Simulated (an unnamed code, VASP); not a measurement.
**Cross-check of AlN (AlN, wurtzite, strained to GaN (0001)) between VASP and the unnamed code**

One calculation is typed for both programs; each brings its own data sets. How far apart do they land? The structure shown is the start of the unnamed-code relaxation below; VASP solves that cell, so the two are compared at the walk's first step.

Calculated with the unnamed code; plane waves, with VASP 6.6.1 beside it; PBE and PBEsol.

**1. Starting point**

It takes space group P6_3mc (No. 186, hexagonal). The conventional cell has a = 3.189 Å, b = 3.189 Å, c = 4.920 Å, α = 90.00°, β = 90.00°, γ = 120.00°. Nearest to Al lie 4 N at 1.88 to 1.93 Å. Nearest to N lie 4 Al at 1.88 to 1.93 Å. Farther neighbours and most contacts between anions are not listed.

Structure file:

```cif
data_structure
_symmetry_space_group_name_H-M 'P6_3mc'
_symmetry_Int_Tables_number 186
_cell_length_a 3.1890
_cell_length_b 3.1890
_cell_length_c 4.9204
_cell_angle_alpha 90.000
_cell_angle_beta 90.000
_cell_angle_gamma 120.000
_cell_volume 43.33
loop_
_atom_site_label
_atom_site_type_symbol
_atom_site_symmetry_multiplicity
_atom_site_Wyckoff_symbol
_atom_site_fract_x
_atom_site_fract_y
_atom_site_fract_z
_atom_site_occupancy
Al1 Al 2 b 0.33333 0.66667 0.00000 1
N1 N 2 b 0.33333 0.66667 0.38200 1
```

**2. The unnamed code: relaxation, PBE**

The unnamed code runs on its default PAW (the set named soft_2) files.

The two programs are compared at the cell with which this relaxation starts, whose forces are those of its first step.

input.yaml

```yaml
crystal:
  lattice:
    - [3.189, 0.0, 0.0]
    - [-1.5945, 2.7617550127, 0.0]
    - [0.0, 0.0, 4.9203653599]
  atoms:
    - { symbol: Al, position: [0.3333333333, 0.6666666667, 0.0] }
    - { symbol: "N", position: [0.3333333333, 0.6666666667, 0.382] }
    - { symbol: Al, position: [0.6666666667, 0.3333333333, 0.5] }
    - { symbol: "N", position: [0.6666666667, 0.3333333333, 0.882] }
hamiltonian:
  xc: pbe
kpoints:
  mp_grid: { grid: [12, 12, 6] }
scf:
  occupations: { method: fixed }
  convergence: { dr2_threshold: 1.0e-09 }
output:
  eigenvalues: true
relax:
  cell: { fix: [a, b, alpha, beta, gamma] }
  f_tol: 0.01
  max_steps: 40
checkpoint:
  write: other_face.b.run
  compress: false
  write_wavefunctions: false
```

On the command line:

```
$ dft run input.yaml --threads 4 --pin off --max-ram 8192MiB --backend cpu --events-out ev --progress --plain --runs-dir out
```

Numbers of over 12 decimals in the logs are rounded to 6 here.

The log of the run:

```text
Warning: relax.cell: scf.convergence.dr2_threshold = 1e-9 eV is looser than the 4e-10 eV advised for a relaxation that steers and ends on the stress (1e-10 eV for each atom of the cell: 4). What an SCF threshold leaves in a stress goes as its square root, and in the free energy as the threshold itself, and one threshold admits the most on a small cell: [figures from the program's tests cut] Set scf.convergence.dr2_threshold to 4e-10 eV or tighter. The threshold is an SCF's pass mark: one that does not reach it within its budget of iterations ends unconverged, or closes short of it on a stop that the run arms, and scf.convergence.dr2_threshold's page says what that costs each kind of run
Engine: dft, x86_64-unknown-linux-gnu
Pseudopotentials: kind: paw
Pseudopotential: Al, paw, valence charge 3, recommended cutoff 420 eV (normal), Al.paw
Pseudopotential: N, paw, valence charge 5, recommended cutoff 420 eV (normal), N.paw
Functional definition: PBE
  parameter kappa = 0.804
  parameter beta = 0.066725
  exchange = pbe_x(kappa = kappa, mu = beta*pi^2/3)
  correlation = pbe_c(beta = beta)
Crystal: 4 atoms, lattice volume = 43.335 Å³
Basis set: ecut = 420 eV, 857 PW (Γ), exchange–correlation on 48×48×72 points (8 copies of the dense FFT grid, shifted against one another)
Bands: 12, of which v1, the nominal top of the filled ones, is band 8 counted from 1 (7 counted from 0)
Symmetry: 12 space group operations
Space group: P63mc (ITA 186), of the structure as read, at distance tolerance 3.5e-5 Å
k-points: 76 of 864 (time reversal used)
Non-local potential: Al, projectors of the file, l = 0: 2, l = 1: 2, l = 2: 1
Non-local potential: N, projectors of the file, l = 0: 2, l = 1: 2, l = 2: 1
PAW form: soft (Blöchl's): semilocal exchange-correlation on the pseudo side does not see the compensation charge
PAW one-centre angular grid: Al, 110 points (default); XC on 64 Gauss nodes
PAW one-centre angular grid: N, 110 points (default); XC on 64 Gauss nodes
Initial density: superposition of atomic densities (neutral atoms: chi_scale 0, normalization atom), corrected by the library's trained network
Initial wavefunctions: pseudopotential atomic-orbital guess
Functional: x = pbe(κ = 0.804, μ = 0.219515), c = pbe(β = 0.066725)
SCF iter   1: F=—  HF=-1848.452063 eV  |F-HF|=—  |Δ(HF+E_count)|=         —  Δρ=9.03e-4  dr2=1.21e-4  ethr=1.77e-3  ⟨swp⟩=5.0  Hψ=5057  notcnv=0  defer=131
preconditioner: auto → none  [insulator: Δε(μ)=3.783 eV  Ē_g=12.829 eV  n_scr=8 (ndim 8)  ℏωp=22.6 eV  f_vac=0.000  ε∞_Penn≈4.1]
SCF iter   2: F=—  HF=-1848.452358 eV  |F-HF|=—  |Δ(HF+E_count)|=   2.95e-4  Δρ=4.58e-4  dr2=2.41e-5  ethr=7.56e-7  ⟨swp⟩=2.4  Hψ=2259  notcnv=0  defer=152
SCF iter   3: F=—  HF=-1848.452232 eV  |F-HF|=—  |Δ(HF+E_count)|=   1.25e-4  Δρ=1.83e-4  dr2=1.09e-5  ethr=1.50e-7  ⟨swp⟩=2.0  Hψ=1471  notcnv=0  defer=91
SCF iter   4: F=—  HF=-1848.452237 eV  |F-HF|=—  |Δ(HF+E_count)|=   4.32e-6  Δρ=1.90e-5  dr2=5.56e-8  ethr=6.84e-8  ⟨swp⟩=2.0  Hψ=1372  notcnv=0  defer=8
SCF iter   5: F=—  HF=-1848.452236 eV  |F-HF|=—  |Δ(HF+E_count)|=   8.61e-7  Δρ=5.91e-6  dr2=5.54e-9  ethr=3.47e-10  ⟨swp⟩=2.2  Hψ=1395  notcnv=0  defer=4
SCF iter   6: F=-1848.452236 eV  HF=-1848.452236 eV  |F-HF|=5.84e-11  |Δ(HF+E_count)|=   1.08e-8  Δρ=3.63e-7  dr2=2.74e-11  ethr=6.25e-12  ⟨swp⟩=5.2  Hψ=4637  notcnv=0
SCF 1 converged in 6 iterations: F = -1848.452236 eV  dr2 = 2.74e-11
  greatest PAW one-centre occupation: 0.786 electrons in one spin orbital (limit 2), on the N atom at site 3 (counted from 0), in its partial waves of l = 0
relax step   1: F+E_penalty+E_count = -1848.45223596 eV  Δ(F+E_penalty+E_count) = +0.000e0 eV  max|allowed force component| = 4.050e-1 eV/Å  Δτ_max = 0.0000 Å  P = -3.279 GPa  Ω = 43.335 Å³  fix = [a, b, alpha, beta, gamma]  reactions: a -7.935, b -7.935 GPa  (6 SCF iters, accepted)
[...]
relax step   4: F+E_penalty+E_count = -1848.46694283 eV  Δ(F+E_penalty+E_count) = -7.833e-4 eV  max|allowed force component| = 3.358e-3 eV/Å  Δτ_max = 0.0043 Å  P = -5.110 GPa  Ω = 43.689 Å³  energy of the carried Pulay correction = -1.052e-3 eV  fix = [a, b, alpha, beta, gamma]  reactions: a -7.697, b -7.697 GPa  (6 SCF iters, accepted)
[...]
relax step   5: F+E_penalty+E_count = -1848.46691141 eV  Δ(F+E_penalty+E_count) = +3.142e-5 eV  max|allowed force component| = 2.373e-5 eV/Å  Δτ_max = 0.0003 Å  P = -5.153 GPa  Ω = 43.701 Å³  energy of the carried Pulay correction = -1.088e-3 eV  fix = [a, b, alpha, beta, gamma]  reactions: a -7.731, b -7.731 GPa  (5 SCF iters, accepted)
[...]
relax step   6: F+E_penalty+E_count = -1848.46808346 eV  Δ(F+E_penalty+E_count) = -1.172e-3 eV  max|allowed force component| = 1.095e-5 eV/Å  Δτ_max = 0.0000 Å  P = -5.105 GPa  Ω = 43.701 Å³  fix = [a, b, alpha, beta, gamma]  reactions: a -7.705, b -7.705 GPa  stress off target by 9.54e-2 GPa on what of the cell is left free  SCF on the basis re-selected at this cell (its energy is not comparable with the rows above)  (4 SCF iters)
[...]
relax step   7: F+E_penalty+E_count = -1848.46804799 eV  Δ(F+E_penalty+E_count) = +3.547e-5 eV  max|allowed force component| = 3.049e-6 eV/Å  Δτ_max = 0.0002 Å  P = -5.153 GPa  Ω = 43.714 Å³  energy of the carried Pulay correction = -3.950e-5 eV  fix = [a, b, alpha, beta, gamma]  reactions: a -7.731, b -7.731 GPa  (4 SCF iters, accepted)
[...]
relax step   8: F+E_penalty+E_count = -1848.46811987 eV  Δ(F+E_penalty+E_count) = -7.188e-5 eV  max|allowed force component| = 1.203e-5 eV/Å  Δτ_max = 0.0000 Å  P = -5.152 GPa  Ω = 43.714 Å³  fix = [a, b, alpha, beta, gamma]  reactions: a -7.731, b -7.731 GPa  stress off target by 5.40e-3 GPa on what of the cell is left free  SCF on the basis re-selected at this cell (its energy is not comparable with the rows above)  (3 SCF iters)
basis re-selected at this cell: Δ(F+E_penalty+E_count) = -7.188e-5 eV, ΔP = +0.001 GPa vs the last step (what re-selecting the basis moved, of the pressure what is left beyond the Pulay correction that the steps carried, after the strain that the cell walked since its last selection, with what the two solves' SCF thresholds leave and, on support functions, any second-order correction that the steps lacked; it is no m [...]
SCF converged after 3 iterations
Free energy (F): -1848.468120 eV
Harris-Foulkes:  -1848.468120 eV  (|F-HF|=5.97e-10)
Internal energy: -1848.468120 eV  (E = F + TS)
E sigma→0 (E₀):  -1848.468120 eV
Fermi energy:    6.836262 eV
--- Per-component energies (eV) ---
  E_band       = 24.456386
  E_kinetic    = 315.013009
  E_local      = -456.605079  (includes V_loc(G=0)·N_el)
  E_nonlocal   = 109.980411
  E_hartree    = 158.227425
  E_xc         = -202.574944
  E_vxc        = -214.510961  (∫ρ·V_xc dr)
  E_paw        = -1189.681381  (= ΣΔE_a)
  E_vpaw       = -45.876102  (= ΣTr[D̂ρ^β])
  E_aug_tail   = 0.000197  (compensation charges beyond the density's cutoff)
  E_ewald      = -582.827758
  E_smearing   = -0.000000  (= −TS)
  E_closure    = -0.000000  (closes the sum)
  Σ components = -1848.468120   (vs F -1848.468120, Δ=0.00e0)
--- Forces (eV/Å), atoms counted from 1 ---
  atom   1  Al     0.00000000    -0.00000000    -0.00001438
  atom   2  N     -0.00000000     0.00000000     0.00000969
  atom   3  Al    -0.00000000     0.00000000    -0.00001438
  atom   4  N      0.00000000    -0.00000000     0.00000969
  max |Σ_I F_I| component: 9.37e-6 eV/Å
--- Stress (GPa, compression-positive) ---
       -7.731240       0.000000       0.000000
        0.000000      -7.731240       0.000000
        0.000000       0.000000       0.005401
  P = ⅓ Tr σ = -5.1524 GPa (-51.524 kbar)
--- Band table (eV; the first three rows and the last of 76) ---
  k-point 0: bands = [... 4 lower, 5.7043, 6.4208, 6.4208, 6.8363, 10.4974, 12.7075, 17.1198, 17.2465]
  k-point 1: bands = [... 4 lower, 5.7490, 6.2278, 6.3701, 6.3701, 11.0017, 12.7925, 16.9307, 17.2130]
  k-point 2: bands = [... 4 lower, 5.8744, 5.8744, 6.2330, 6.2330, 11.9361, 12.9126, 16.6189, 17.2621]
  k-point 75: bands = [... 4 lower, 2.9926, 2.9926, 6.0243, 6.0243, 14.0828, 14.0828, 14.3503, 14.3503]
--- Relaxed structure (6 steps of the walk, 6 accepted, 2 SCFs on fresh bases) ---
  F+E_penalty+E_count = -1848.46811987 eV   max|allowed force component| = 1.203e-5 eV/Å   (the final SCF, on the basis selected at the relaxed cell)
  cell:  # Å, volume = 43.7138 Å³
    - [3.189000, 0, 0]
    - [-1.594500, 2.761755, 0]
    - [0, 0, 4.963392]
  atoms:
    - { symbol: Al, position: [0.333333, 0.666667, -0.00233163] }
    - { symbol: N, position: [0.333333, 0.666667, 0.384332] }
    - { symbol: Al, position: [0.666667, 0.333333, 0.497668] }
    - { symbol: N, position: [0.666667, 0.333333, 0.884332] }
```

Elapsed: 9.4 s, on 4 threads of AMD EPYC 7R43 (Zen 3), shared host; peak memory 0.35 GiB.

**3. VASP: single point, PBE, start cell, pair 1**

The same cell, functional and mesh now go to VASP, with its own data sets.

Lines of VASP's logs that name or quote its potential files are left out.

INCAR

```
SYSTEM = AlN
PREC = Accurate
ENCUT = 520
EDIFF = 1E-06
NELM = 120
ISMEAR = 0
SIGMA = 0.01
LREAL = .FALSE.
ALGO = Normal
GGA = PE
NBANDS = 14
LORBIT = 11
LWAVE = .FALSE.
LCHARG = .FALSE.
ISIF = 2
LASPH = .TRUE.
GGA_COMPAT = .FALSE.
EFERMI = MIDGAP
KPAR = 4
```

POSCAR

```
AlN
1.0
    3.1890000000      0.0000000000      0.0000000000
   -1.5945000000      2.7617550000      0.0000000000
    0.0000000000      0.0000000000      4.9203650000
Al N
2 2
Direct
    0.3333333333      0.6666666667      0.0000000000
    0.6666666667      0.3333333333      0.5000001016
    0.3333333333      0.6666666667      0.3820001158
    0.6666666667      0.3333333333      0.8820000142
```

KPOINTS

```
Automatic mesh
0
Gamma
12 12 6
0 0 0
```

Potentials, in the order of the species: Al and N (PBE family, release 64).

On the command line:

```
$ mpirun -np 4 vasp_std
```

The log of the run:

```text
[banner, memory and clock lines left out]
running    4 mpi-ranks, on    1 nodes
 distrk:  each k-point on    1 cores,    4 groups
 distr:  one band on    1 cores,    1 groups

 POSCAR found type information on POSCAR AlN
 POSCAR found :  2 types and       4 ions
 LDA part: xc-table for (Slater+PW92), standard interpolation
 POSCAR, INCAR and KPOINTS ok, starting setup
 FFT: planning ... GRIDC
 FFT: planning ... GRID_SOFT
 FFT: planning ... GRID
 WAVECAR not read
 entering main loop
       N       E                     dE             d eps       ncg     rms          rms(c)
DAV:   1     0.440021358399E+02    0.44002E+02   -0.74824E+03  2136   0.102E+03
DAV:   2    -0.304527595418E+02   -0.74455E+02   -0.68773E+02  2970   0.200E+02
DAV:   3    -0.343243233730E+02   -0.38716E+01   -0.38564E+01  2842   0.479E+01
DAV:   4    -0.343528455358E+02   -0.28522E-01   -0.28518E-01  2404   0.470E+00
DAV:   5    -0.343532229053E+02   -0.37737E-03   -0.37735E-03  2842   0.547E-01    0.120E+01
DAV:   6    -0.296966898084E+02    0.46565E+01   -0.13342E+01  2680   0.268E+01    0.415E+00
DAV:   7    -0.297359968040E+02   -0.39307E-01   -0.81829E-01  2374   0.614E+00    0.289E+00
DAV:   8    -0.297300152768E+02    0.59815E-02   -0.92497E-02  2524   0.284E+00    0.606E-01
DAV:   9    -0.297225178575E+02    0.74974E-02   -0.24984E-02  2806   0.114E+00    0.261E-01
DAV:  10    -0.297232306882E+02   -0.71283E-03   -0.32046E-03  2470   0.389E-01    0.159E-01
DAV:  11    -0.297231129449E+02    0.11774E-03   -0.31245E-04  2662   0.139E-01    0.351E-02
DAV:  12    -0.297231169058E+02   -0.39610E-05   -0.12755E-05  2614   0.318E-02    0.945E-03
DAV:  13    -0.297231167006E+02    0.20525E-06   -0.77808E-06  2656   0.216E-02
   1 F= -.29723117E+02 E0= -.29723117E+02  d E =0.000000E+00
```

Parts of OUTCAR (step 3):

```text
ion  position               nearest neighbor table
   1  0.333  0.667  0.000-   3 1.88   4 1.93   4 1.93   4 1.93   2 3.07   2 3.07   2 3.07   2 3.07
                             2 3.07   2 3.07
   2  0.667  0.333  0.500-   4 1.88   3 1.93   3 1.93   3 1.93   1 3.07   1 3.07   1 3.07   1 3.07
                             1 3.07   1 3.07
   3  0.333  0.667  0.382-   1 1.88   2 1.93   2 1.93   2 1.93
   4  0.667  0.333  0.882-   2 1.88   1 1.93   1 1.93   1 1.93

  LATTYP: Found a hexagonal cell.
 ALAT       =     3.1890000000
 C/A-ratio  =     1.5429178426

 Subroutine GETGRP returns: Found 12 space group operations
 (whereof  6 operations were pure point group operations)

The static configuration has the point symmetry C_3v.
 The point group associated with its full space group is C_6v.

 Found     76 irreducible k-points:

   k-points           NKPTS =     76   k-points in BZ     NKDIM =     76   number of bands    NBANDS=     14

   dimension x,y,z NGX =    24 NGY =   24 NGZ =   40
   dimension x,y,z NGXF=    48 NGYF=   48 NGZF=   80

   ENCUT  =  520.0 eV  38.22 Ry    6.18 a.u.   5.93  5.93  9.15*2*pi/ulx,y,z

   NELECT =      16.0000    total number of electrons

 k-points in reciprocal lattice and weights: Automatic mesh
   0.00000000  0.00000000  0.00000000       0.001
   0.08333333  0.00000000  0.00000000       0.007
   0.16666667  0.00000000  0.00000000       0.007
   0.25000000  0.00000000  0.00000000       0.007
   0.33333333  0.00000000  0.00000000       0.007
   0.41666667  0.00000000  0.00000000       0.007
   0.50000000  0.00000000  0.00000000       0.003
   0.08333333  0.08333333  0.00000000       0.007
   0.16666667  0.08333333  0.00000000       0.014
[...]
0.33333333  0.25000000  0.50000000       0.014
   0.33333333  0.33333333  0.50000000       0.002

 average (electrostatic) potential at core
       1 -72.1791       2 -72.1791       3 -60.3354       4 -60.3354

 E-fermi :   7.8066

 k-point     1 :       0.0000    0.0000    0.0000
  band No.  band energies     occupation
    ...
      4       4.8174      2.00000
      5       4.8174      2.00000
      6       5.5661      2.00000
      7       5.5661      2.00000
      8       5.9114      2.00000
      9       9.7018      0.00000
     10      11.8121      0.00000
     11      16.3109      0.00000
     12      16.3593      0.00000
     13      16.3593      0.00000
    ...

 k-point     2 :       0.0833    0.0000    0.0000
  band No.  band energies     occupation
    ...
      4       4.4248      2.00000
      5       4.7039      2.00000
      6       5.1566      2.00000
      7       5.5586      2.00000
      8       5.8693      2.00000
      9      10.1344      0.00000
     10      12.1721      0.00000
     11      15.8120      0.00000
     12      15.9546      0.00000
     13      16.6017      0.00000
    ...

 k-point     3 :       0.1667    0.0000    0.0000
  band No.  band energies     occupation
    ...
      4       3.4732      2.00000
      5       4.3160      2.00000
      6       4.4364      2.00000
      7       5.5072      2.00000
      8       5.7121      2.00000
      9      11.0192      0.00000
     10      12.8749      0.00000
     11      14.8542      0.00000
     12      15.1722      0.00000
     13      17.2502      0.00000
    ...

  Total       -2.2321172     -2.2321172      1.5936686      0.0000000      0.0000000      0.0000000
  in kB      -82.5259604    -82.5259597     58.9212053      0.0000000      0.0000000      0.0000000
  external PRESSURE =     -35.3769049 kB  Pullay stress =       0.0000000 kB

  energy-cutoff  :      520.00
  volume of cell :       43.33
      direct lattice vectors                 reciprocal lattice vectors
     3.189000000  0.000000000  0.000000000     0.313577924  0.181044300  0.000000000
    -1.594500000  2.761755000  0.000000000     0.000000000  0.362088599  0.000000000
     0.000000000  0.000000000  4.920365000     0.000000000  0.000000000  0.203236955

 POSITION                                       TOTAL-FORCE (eV/Angst)
 -----------------------------------------------------------------------------------
     -0.00000      1.84117      0.00000        -0.000000      0.000000     -0.406271
      1.59450      0.92058      2.46018         0.000000     -0.000000     -0.406271
     -0.00000      1.84117      1.87958         0.000000     -0.000000      0.406271
      1.59450      0.92058      4.33976        -0.000000      0.000000      0.406271
 -----------------------------------------------------------------------------------
    total drift:                               -0.000000      0.000000     -0.000801

  FREE ENERGIE OF THE ION-ELECTRON SYSTEM (eV)
  ---------------------------------------------------
  free  energy   TOTEN  =       -29.7231167006 eV

  energy  without entropy=      -29.7231167006  energy(sigma->0) =      -29.72311670

 total charge
# of ion       s       p       d       tot
------------------------------------------
    1        0.363   0.420   0.000   0.783
    2        0.363   0.420   0.000   0.783
    3        1.221   2.612   0.000   3.833
    4        1.221   2.612   0.000   3.833
--------------------------------------------------
tot          3.167   6.065   0.000   9.232

[... 3 further parts left out ...]
```

The run ends at a pressure of -3.54 GPa, with forces up to 0.41 eV/Å.

**4. Side by side**

Known differences besides the potentials themselves: fixed occupations in the unnamed code, narrow Gaussian smearing in VASP; the cutoff is 420 eV in the unnamed code and 520 eV in VASP. Total energies have different zeros and are not compared.

Forces (eV/Å; atoms numbered as in POSCAR):

```
atom       unnamed x, y, z          VASP x, y, z
 Al1  0.000, 0.000, -0.405  0.000, 0.000, -0.406
 Al2  0.000, 0.000, -0.405  0.000, 0.000, -0.406
  N3   0.000, 0.000, 0.405   0.000, 0.000, 0.406
  N4   0.000, 0.000, 0.405   0.000, 0.000, 0.406
```

The forces differ by 0.8 meV/Å r.m.s., which is 0.3 % of the r.m.s. force of 0.235 eV/Å (both taken over all components).

**5. The unnamed code: relaxation, PBEsol**

The two programs are compared at the cell with which this relaxation starts, whose forces are those of its first step. This pair takes another cell of the material, with 8 atoms against 4 for the pair before.

The structure compared here is the start of the unnamed-code relaxation; VASP solves that cell, so the two are compared at the walk's first step.

input.yaml, the sections that differ from step 2:

```yaml
crystal:
  lattice:
    - [3.189, 0.0, 0.0]
    - [0.0, 5.185, 0.0]
    - [0.0, 0.0, 5.3234581571]
  atoms:
    - { symbol: Al, position: [0.0, 0.0, 0.0] }
    - { symbol: "N", position: [0.0, 0.382, 0.0] }
    - { symbol: Al, position: [0.5, 0.5, 0.1666666667] }
    - { symbol: "N", position: [0.5, 0.882, 0.1666666667] }
    - { symbol: Al, position: [0.5, 0.0, 0.5] }
    - { symbol: "N", position: [0.5, 0.382, 0.5] }
    - { symbol: Al, position: [0.0, 0.5, 0.6666666667] }
    - { symbol: "N", position: [0.0, 0.882, 0.6666666667] }
hamiltonian:
  xc: pbesol
kpoints:
  mp_grid: { grid: [10, 6, 6] }
checkpoint:
  write: sol.b.run
  compress: false
  write_wavefunctions: false
# scf, output, relax: as in step 2
```

On the command line:

```
$ dft run input.yaml --threads 4 --pin off --max-ram 16384MiB --backend cpu --events-out ev --progress --plain --runs-dir out
```

The log of the run:

```text
[...]
Crystal: 8 atoms, lattice volume = 88.023 Å³
Basis set: ecut = 420 eV, 1735 PW (Γ), exchange–correlation on 48×72×72 points (8 copies of the dense FFT grid, shifted against one another)
Bands: 24, of which v1, the nominal top of the filled ones, is band 16 counted from 1 (15 counted from 0)
Symmetry: 8 space group operations
[...]
- [0.0, 0.0, 5.296649]
  atoms:
    - { symbol: Al, position: [0, 0.00287585, 0.00115513] }
    - { symbol: N, position: [0, 0.379124, 0.0039695] }
    - { symbol: Al, position: [0.500000, 0.502876, 0.165512] }
    - { symbol: N, position: [0.500000, 0.879124, 0.162697] }
    - { symbol: Al, position: [0.500000, 0.00287585, 0.501155] }
    - { symbol: N, position: [0.500000, 0.379124, 0.503970] }
    - { symbol: Al, position: [0, 0.502876, 0.665512] }
    - { symbol: N, position: [0, 0.879124, 0.662697] }
[key lines of the parts left out:]
SCF converged after 4 iterations
Free energy (F): -3623.613770 eV
Fermi energy:    6.576053 eV
P = ⅓ Tr σ = -8.0838 GPa (-80.838 kbar)
```

Wall time 20 s (4 threads of Arm Neoverse V2, shared host); peak memory 0.47 GiB.

(Continued in part 2 of 2.)

[Lines on the potential files, build, host, timing and source positions are cut from VASP's logs without a mark.]

[Logs are printed without paths, hosts, clocks, repeated set-up lines and the standing remarks that a program may print on its own settings, such as how far it seeks lower states.]

[Hosts, paths, dates, database ids (printed as entryN), source tags and the programs' standing remarks are cut or masked in the printed files.]

[VASP runs that did not converge can be left out without a line of their own.]
